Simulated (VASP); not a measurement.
Consider the following.

```
CELL_PARAMETERS angstrom
      1.82226    -3.15625     0.00000
      1.82226     3.15625     0.00000
      0.00000     0.00000     5.87340
ATOMIC_POSITIONS crystal
  Hf 0.00000 0.00000 0.00000
  S  0.33333 0.66667 0.25000
  S  0.66667 0.33333 0.75000
```

Calculation: PBE GGA, VASP's PBE PAW potentials (set 64) (plane waves; VASP). Settings: 300 eV cut-off, 8×8×5 Γ-centred mesh, Fermi-Dirac smearing of 0.010 eV, potentials Hf_pv S.

At this cut-off the stress carries a Pulay error, which pulls relaxed volumes low.

Task: Give the stress tensor in GPa (positive for a compressed cell).

Result: 
```
-1.32   0.00   0.00
 0.00  -1.32   0.00
 0.00   0.00  -0.89
```
The pressure is its mean diagonal, -1.18 GPa.

The structure is a typed HfS2 crystal (P-3m1). The cell was not relaxed at this level.
